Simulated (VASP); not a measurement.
Given:

```
Be2C
1.0
    0.00000     2.13161     2.13161
    2.13161     0.00000     2.13161
    2.13161     2.13161     0.00000
Be C
2 1
Direct
  0.25000   0.25000   0.25000
  0.75000   0.75000   0.75000
  0.00000   0.00000   0.00000
```

All values below come from PBE GGA with D4 dispersion, VASP's PBE PAW potentials (set 64) (plane waves; VASP). Run with 520 eV cut-off, 9×9×9 Γ-centred mesh, Gaussian smearing of 0.050 eV, potentials Be C.

Task: Give the stress tensor in GPa (positive for a compressed cell).

Result: 
```
6.33  0.00  0.00
0.00  6.33  0.00
0.00  0.00  6.33
```
The pressure is its mean diagonal, 6.33 GPa.

The compound is Be2C in the antifluorite structure. This cell is one point of a volume scan, at 0.97 of the reference volume.
